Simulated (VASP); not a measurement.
The system is Ge3P4.

```
Ge P
1.0
     5.61873   -1.92000    0.00000
     5.61873    1.92000    0.00000
    -1.61794    0.00000    6.06058
Ge P
3 4
Direct
  0.00000 0.00000 0.00000
  0.68044 0.68044 0.64594
  0.31956 0.31956 0.35406
  0.65726 0.65726 0.00457
  0.34274 0.34274 0.99543
  0.10681 0.10681 0.41719
  0.89319 0.89319 0.58281
```

The cell was built by a generator and needn't be a form met in nature.

```yaml
Program: VASP 6.6.1
Task: relaxation of cell and atoms
Functional: PBE
Potentials_or_basis: VASP PAW PBE potentials, release 64 (Ge_d, P)
Cutoff: 520 eV
k_mesh: 8 × 8 × 6
Occupations: gaussian, width 0.1 eV
Spin: no spin polarisation
```

At the start: pressure -0.1 GPa; volume 18.68 Å³/atom.

Task: Where does the relaxation end?

Result: Over 24 steps the energy falls by 23.8 meV/atom and the volume is 19.17 Å³/atom (+2.6 %); space group C2/m (No. 12, to 0.05 Å).

Step by step:
| step | energy change (eV) | largest force (eV/Å) | pressure (GPa) | volume (Å³) |
| --- | --- | --- | --- | --- |
| 1 | 0.0000 | 0.5488 | -0.05 | 130.76 |
| 2 | -0.0805 | 0.4478 | 0.42 | 130.61 |
| 3 | -0.0871 | 0.5255 | 0.74 | 130.53 |
| 4 | -0.1253 | 0.2537 | 0.31 | 132.22 |
| 5 | -0.1306 | 0.2537 | 0.05 | 133.25 |
| 6 | -0.1443 | 0.1221 | -0.17 | 134.17 |
| 7 | -0.1449 | 0.1668 | -0.26 | 134.45 |
| 8 | -0.1529 | 0.1573 | 0.04 | 134.07 |
| 9 | -0.1571 | 0.1930 | 0.51 | 133.55 |
| 10 | -0.1623 | 0.1003 | 0.12 | 134.33 |
| 11 | -0.1626 | 0.1394 | -0.20 | 134.80 |
| 12 | -0.1628 | 0.1287 | -0.14 | 134.67 |
| 13 | -0.1645 | 0.0656 | -0.15 | 134.59 |
| 14 | -0.1652 | 0.0352 | -0.14 | 134.50 |
| 15 | -0.1659 | 0.0284 | 0.05 | 134.08 |
| 16 | -0.1659 | 0.0282 | 0.13 | 134.02 |
| 17 | -0.1659 | 0.0290 | 0.05 | 134.05 |
| 18 | -0.1659 | 0.0282 | 0.12 | 134.03 |
| 19 | -0.1662 | 0.0210 | 0.02 | 134.12 |
| 20 | -0.1662 | 0.0223 | -0.01 | 134.15 |
| 21 | -0.1663 | 0.0169 | 0.03 | 134.13 |
| 22 | -0.1663 | 0.0142 | 0.00 | 134.14 |
| 23 | -0.1663 | 0.0140 | 0.01 | 134.14 |
| 24 | -0.1663 | 0.0059 | -0.04 | 134.16 |

Final structure:
```yaml
crystal:
  lattice:
    - [5.59995, -1.88108, 0.09802]
    - [5.59995, 1.88108, 0.09802]
    - [-1.50751, 0.00000, 6.34155]
  atoms:
    - { symbol: Ge, position: [0.00000, 0.00000, 0.00000] }
    - { symbol: Ge, position: [0.68082, 0.68082, 0.63216] }
    - { symbol: Ge, position: [0.31918, 0.31918, 0.36784] }
    - { symbol: P, position: [0.66145, 0.66145, 0.98403] }
    - { symbol: P, position: [0.33855, 0.33855, 0.01597] }
    - { symbol: P, position: [0.10961, 0.10961, 0.41301] }
    - { symbol: P, position: [0.89039, 0.89039, 0.58699] }
```

Timing: the PBE cell relaxation behind this (7 atoms in its input) took 18 min (wall time) on 4 MPI ranks of Intel Xeon 6975P-C (Granite Rapids). Launch command: `mpirun -np 4 vasp_std > vasp.out`. The host was shared with other jobs, which can slow a run.
